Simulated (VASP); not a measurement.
Calculation: PBE GGA, VASP's PBE PAW potentials (set 64) (plane waves; VASP).

VASP input:

### KPOINTS
```
Regular mesh
0
gamma
 6 6 3
```

INCAR:
```
ALGO=Normal
EDIFF=1E-6
EDIFFG=-0.01
ENCUT=300
GGA=PE
IBRION=2
ISIF=3
ISMEAR=0
ISPIN=2
LASPH=.True.
LCHARG=.False.
LMAXMIX=4
LORBIT=11
LREAL=.False.
LWAVE=.False.
NELM=100
NSW=50
PREC=Accurate
SIGMA=0.1
SYSTEM=Y
```

POSCAR:
```
Y
1
    3.6425700000     0.0000000000     0.0000000000
   -1.8212850000     3.1545580000     0.0000000000
    0.0000000000     0.0000000000     5.8791600000
Y
2
Direct
  0.3333530000   0.6660920000   0.2520700000
  0.6666470000   0.3339080000   0.7479300000
```

POTCAR, in this order: Y_sv (PBE.64 set). Program: vasp_std. The INCAR's line for the spin-polarised start is left out here.

Output of the run:

**OSZICAR**
```
...
DAV:  97    -0.128565428911E+02    0.25598E-03   -0.61810E-06  2984   0.124E-02    0.163E+00
DAV:  98    -0.128563740967E+02    0.16879E-03   -0.31193E-06  2928   0.863E-03    0.163E+00
DAV:  99    -0.128560390990E+02    0.33500E-03   -0.14984E-05  2784   0.140E-02    0.162E+00
DAV: 100    -0.128559562264E+02    0.82873E-04   -0.12215E-06  2608   0.637E-03
   1 F= -.12855956E+02 E0= -.12845746E+02  d E =-.128560E+02  mag=     0.3966
       N       E                     dE             d eps       ncg     rms          rms(c)
DAV:   1    -0.132508452575E+02   -0.39481E+00   -0.93581E+00  4352   0.215E+01    0.441E+00
DAV:   2    -0.129539916096E+02    0.29685E+00   -0.90764E-01  4344   0.649E+00    0.209E+00
DAV:   3    -0.128609109612E+02    0.93081E-01   -0.61878E-01  5920   0.431E+00    0.139E+00
DAV:   4    -0.128712438742E+02   -0.10333E-01   -0.46784E-02  4272   0.896E-01    0.760E-01
DAV:   5    -0.128795415851E+02   -0.82977E-02   -0.42979E-03  4504   0.467E-01    0.400E-01
DAV:   6    -0.128851076090E+02   -0.55660E-02   -0.97003E-03  5936   0.333E-01    0.217E-01
DAV:   7    -0.128867670226E+02   -0.16594E-02   -0.19459E-03  4712   0.211E-01    0.603E-02
DAV:   8    -0.128869196528E+02   -0.15263E-03   -0.38596E-04  5576   0.764E-02    0.158E-02
DAV:   9    -0.128869249204E+02   -0.52676E-05   -0.13583E-05  4552   0.172E-02    0.809E-03
DAV:  10    -0.128869264332E+02   -0.15128E-05   -0.13334E-06  3088   0.647E-03    0.435E-03
DAV:  11    -0.128869273016E+02   -0.86841E-06   -0.52186E-07  2000   0.509E-03
   2 F= -.12886927E+02 E0= -.12881386E+02  d E =-.309711E-01  mag=     0.0000
       N       E                     dE             d eps       ncg     rms          rms(c)
DAV:   1    -0.128869439012E+02   -0.17468E-04   -0.34721E-04  4592   0.131E-01    0.253E-02
DAV:   2    -0.128869317289E+02    0.12172E-04   -0.36051E-05  4752   0.393E-02    0.123E-02
DAV:   3    -0.128869278854E+02    0.38436E-05   -0.26714E-05  6128   0.284E-02    0.909E-03
DAV:   4    -0.128869285713E+02   -0.68589E-06   -0.18723E-06  2792   0.734E-03
   3 F= -.12886929E+02 E0= -.12881394E+02  d E =-.309723E-01  mag=     0.0000
       N       E                     dE             d eps       ncg     rms          rms(c)
DAV:   1    -0.128927681192E+02   -0.58402E-02   -0.25854E-01  3584   0.399E+00    0.432E-01
DAV:   2    -0.128894844116E+02    0.32837E-02   -0.14516E-02  4056   0.847E-01    0.239E-01
DAV:   3    -0.128879098272E+02    0.15746E-02   -0.78951E-03  5464   0.541E-01    0.130E-01
DAV:   4    -0.128879633080E+02   -0.53481E-04   -0.40848E-04  4248   0.130E-01    0.801E-02
DAV:   5    -0.128880162435E+02   -0.52936E-04   -0.14277E-04  4952   0.616E-02    0.295E-02
DAV:   6    -0.128880157351E+02    0.50840E-06   -0.81160E-06  3656   0.199E-02
   4 F= -.12888016E+02 E0= -.12882493E+02  d E =-.108716E-02  mag=    -0.0000
       N       E                     dE             d eps       ncg     rms          rms(c)
DAV:   1    -0.128914991381E+02   -0.34829E-02   -0.18688E-01  3600   0.339E+00    0.370E-01
DAV:   2    -0.128891073712E+02    0.23918E-02   -0.10418E-02  4096   0.718E-01    0.202E-01
DAV:   3    -0.128879855805E+02    0.11218E-02   -0.56762E-03  5616   0.456E-01    0.111E-01
DAV:   4    -0.128880231168E+02   -0.37536E-04   -0.27384E-04  4304   0.106E-01    0.696E-02
DAV:   5    -0.128880612994E+02   -0.38183E-04   -0.96463E-05  4880   0.510E-02    0.278E-02
DAV:   6    -0.128880612777E+02    0.21722E-07   -0.44471E-06  3584   0.152E-02
   5 F= -.12888061E+02 E0= -.12882565E+02  d E =-.113271E-02  mag=    -0.0000
       N       E                     dE             d eps       ncg     rms          rms(c)
DAV:   1    -0.128886827056E+02   -0.62141E-03   -0.30832E-02  3608   0.138E+00    0.149E-01
DAV:   2    -0.128883044725E+02    0.37823E-03   -0.16891E-03  4104   0.290E-01    0.811E-02
DAV:   3    -0.128881197464E+02    0.18473E-03   -0.87968E-04  5432   0.180E-01    0.434E-02
DAV:   4    -0.128881290058E+02   -0.92594E-05   -0.45802E-05  4472   0.424E-02    0.275E-02
DAV:   5    -0.128881386202E+02   -0.96144E-05   -0.10289E-05  4656   0.170E-02    0.123E-02
DAV:   6    -0.128881401699E+02   -0.15498E-05   -0.75678E-07  1952   0.673E-03    0.552E-03
DAV:   7    -0.128881404557E+02   -0.28580E-06   -0.27652E-07  1880   0.324E-03
   6 F= -.12888140E+02 E0= -.12882631E+02  d E =-.121188E-02  mag=     0.0000
       N       E                     dE             d eps       ncg     rms          rms(c)
DAV:   1    -0.128881578639E+02   -0.17694E-04   -0.95278E-04  3616   0.243E-01    0.264E-02
DAV:   2    -0.128881450112E+02    0.12853E-04   -0.51483E-05  4128   0.505E-02    0.142E-02
DAV:   3    -0.128881389958E+02    0.60154E-05   -0.28163E-05  5736   0.319E-02    0.781E-03
DAV:   4    -0.128881395846E+02   -0.58884E-06   -0.11847E-06  2552   0.728E-03
   7 F= -.12888140E+02 E0= -.12882629E+02  d E =-.121101E-02  mag=     0.0000
       N       E                     dE             d eps       ncg     rms          rms(c)
DAV:   1    -0.128881451834E+02   -0.61876E-05   -0.22234E-04  3688   0.116E-01    0.133E-02
DAV:   2    -0.128881426844E+02    0.24990E-05   -0.12900E-05  4000   0.250E-02    0.731E-03
DAV:   3    -0.128881415221E+02    0.11623E-05   -0.59906E-06  4008   0.153E-02    0.358E-03
DAV:   4    -0.128881414214E+02    0.10069E-06   -0.43734E-07  1864   0.480E-03
   8 F= -.12888141E+02 E0= -.12882632E+02  d E =-.121285E-02  mag=     0.0000
       N       E                     dE             d eps       ncg     rms          rms(c)
DAV:   1    -0.128883319216E+02   -0.19040E-03   -0.18139E-02  3584   0.118E+00    0.103E-01
DAV:   2    -0.128882835882E+02    0.48333E-04   -0.13572E-03  4792   0.261E-01    0.586E-02
DAV:   3    -0.128882201856E+02    0.63403E-04   -0.25228E-04  5304   0.935E-02    0.201E-02
DAV:   4    -0.128882266555E+02   -0.64699E-05   -0.35376E-05  5320   0.225E-02    0.152E-02
DAV:   5    -0.128882326066E+02   -0.59511E-05   -0.72281E-06  4448   0.946E-03    0.930E-03
DAV:   6    -0.128882353049E+02   -0.26983E-05   -0.15697E-06  2560   0.854E-03    0.349E-03
DAV:   7    -0.128882363328E+02   -0.10278E-05   -0.45432E-07  1824   0.399E-03    0.158E-03
DAV:   8    -0.128882367356E+02   -0.40281E-06   -0.80695E-07  2312   0.351E-03
   9 F= -.12888237E+02 E0= -.12882740E+02  d E =-.953142E-04  mag=    -0.0000
       N       E                     dE             d eps       ncg     rms          rms(c)
DAV:   1    -0.128883685874E+02   -0.13225E-03   -0.19590E-02  3584   0.123E+00    0.107E-01
DAV:   2    -0.128883172722E+02    0.51315E-04   -0.14471E-03  4792   0.270E-01    0.598E-02
DAV:   3    -0.128882511803E+02    0.66092E-04   -0.27538E-04  5280   0.973E-02    0.206E-02
DAV:   4    -0.128882585455E+02   -0.73652E-05   -0.37500E-05  5280   0.233E-02    0.158E-02
DAV:   5    -0.128882651140E+02   -0.65685E-05   -0.79076E-06  4672   0.985E-03    0.978E-03
DAV:   6    -0.128882682619E+02   -0.31479E-05   -0.18588E-06  2704   0.951E-03    0.308E-03
DAV:   7    -0.128882696892E+02   -0.14273E-05   -0.15082E-06  3448   0.478E-03    0.166E-03
DAV:   8    -0.128882698312E+02   -0.14192E-06   -0.20455E-07  1832   0.289E-03
  10 F= -.12888270E+02 E0= -.12882789E+02  d E =-.128410E-03  mag=     0.0000
       N       E                     dE             d eps       ncg     rms          rms(c)
DAV:   1    -0.128885712881E+02   -0.30160E-03   -0.12222E-02  3952   0.873E-01    0.121E-01
DAV:   2    -0.128883639121E+02    0.20738E-03   -0.11294E-03  4000   0.233E-01    0.654E-02
DAV:   3    -0.128882764047E+02    0.87507E-04   -0.61169E-04  5640   0.139E-01    0.393E-02
DAV:   4    -0.128882832678E+02   -0.68631E-05   -0.42730E-05  4296   0.350E-02    0.211E-02
DAV:   5    -0.128882893270E+02   -0.60592E-05   -0.70776E-06  4344   0.118E-02    0.791E-03
DAV:   6    -0.128882904724E+02   -0.11454E-05   -0.36690E-06  4344   0.857E-03    0.291E-03
DAV:   7    -0.128882903547E+02    0.11770E-06   -0.34800E-07  1824   0.359E-03
  11 F= -.12888290E+02 E0= -.12882776E+02  d E =-.205235E-04  mag=    -0.0000
```

File OUTCAR:
```
------------------------ aborting loop because EDIFF is reached ----------------------------------------
  FORCE on cell =-STRESS in cart. coord.  units (eV):
  Direction    XX          YY          ZZ          XY          YZ          ZX
  --------------------------------------------------------------------------------------
  Total       -0.0036028     -0.0026509     -0.0003472      0.0003018      0.0000217     -0.0000147
  in kB       -0.0891955     -0.0656293     -0.0085955      0.0074722      0.0005373     -0.0003630
  external PRESSURE =      -0.0544734 kB  Pullay stress =       0.0000000 kB
  volume of cell :       64.72
      direct lattice vectors                 reciprocal lattice vectors
     3.626313795 -0.000239241 -0.000000620     0.275772633  0.159263608  0.000000033
    -1.813364094  3.139927559  0.000000407     0.000021012  0.318490820  0.000000229
     0.000001685 -0.000004081  5.683779898     0.000000030 -0.000000005  0.175939255
 POSITION                                       TOTAL-FORCE (eV/Angst)
 -----------------------------------------------------------------------------------
      0.00044      2.09226      1.42070        -0.001039      0.001685      0.001610
      1.81251      1.04742      4.26308         0.001039     -0.001685     -0.001610
 -----------------------------------------------------------------------------------
    total drift:                                0.000000     -0.000000      0.000000
  FREE ENERGIE OF THE ION-ELECTRON SYSTEM (eV)
  ---------------------------------------------------
  free  energy   TOTEN  =       -12.8882903547 eV

  energy  without entropy=      -12.8772625264  energy(sigma->0) =      -12.88277644

 total charge

# of ion       s       p       d       f       tot
--------------------------------------------------
    1        2.282   6.212   0.944   0.007   9.444
    2        2.282   6.212   0.944   0.007   9.444
--------------------------------------------------
tot          4.563  12.425   1.887   0.014  18.889

 magnetization (x)

# of ion       s       p       d       f       tot
--------------------------------------------------
    1       -0.000   0.000   0.000  -0.000   0.000
    2       -0.000   0.000   0.000  -0.000   0.000
--------------------------------------------------
tot         -0.000   0.000   0.000  -0.000   0.000

 reached required accuracy - stopping structural energy minimisation
```
(Selected blocks of OUTCAR.)

### CONTCAR
```
Y
   1.00000000000000
     3.6263137947904069   -0.0002392409857450   -0.0000006198295152
    -1.8133640940179672    3.1399275590065749    0.0000004070454109
     0.0000016846770728   -0.0000040808513959    5.6837798979231042
  Y
     2
Direct
     0.3333429200611023    0.6663670331681544    0.2499565404593752
     0.6666570799388977    0.3336329668318457    0.7500434595406248
```

At this cut-off the stress carries a Pulay error, which pulls relaxed volumes low. Energy and stress use the plane-wave basis of the starting cell. The run has a spin-polarised start. The first ionic step stopped at NELM = 100 without reaching EDIFF, with a moment left over, so its energy isn't converged and the drop to step 2 isn't all relaxation. The later steps converged without a moment.

The structure comes from a computed database's Y entry; how it stands against other phases isn't given here. In the starting cell atoms are displaced from their ideal sites. This run relaxes it. Symmetry was kept, so distortions that lower it aren't found. The k-mesh is coarse (spacing up to 0.37 per Å, 2π included), so the numbers may not be converged in it. The run is one of a series of settings (EDIFFG = -0.01, IBRION = 2, ISIF = 3, NSW = 50 against the base run), some of them coarse on purpose.
